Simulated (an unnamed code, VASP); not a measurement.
**TaTe in VASP and in the unnamed code**

```
CELL_PARAMETERS angstrom
0.00000 2.84368 2.84368
2.84368 0.00000 2.84368
2.84368 2.84368 0.00000
ATOMIC_POSITIONS crystal
Ta 0.00000 0.00000 0.00000
Te 0.50000 0.50000 0.50000
```

The cell comes from a database or a generator and needn't be the stable form of this composition.

Alike in both runs: functional PBE; k mesh 6 × 6 × 6; occupations gaussian, width 0.1 eV; no spin polarisation.

The unnamed code relaxed the structure, and its values are those at the end. VASP's run is a single point on that final structure, the one shown.

|  | VASP | unnamed code |
| --- | --- | --- |
| version | VASP 6.6.1 | unnamed code |
| potentials or method | VASP PAW PBE potentials, release 64 (Ta_pv, Te) | scalar-relativistic, plane waves, PAW |
| plane-wave cutoff (eV) | 520 | 420 |
| valence electrons in the cell | 17 | 29 |

```tsv
	VASP	unnamed code	unnamed code less VASP
gap on the k mesh at the Fermi level (eV)	none	none	-
pressure (GPa)	0.1	0.1	-0.04
```

A gap of «none» marks a metal or a gap that the smearing closes. The functional is the same, so the differences come from potentials, cutoffs and numerics. The two sets of potentials don't hold the same shells in valence.

Spin-orbit coupling is left out, which matters for the levels of Ta, Te.
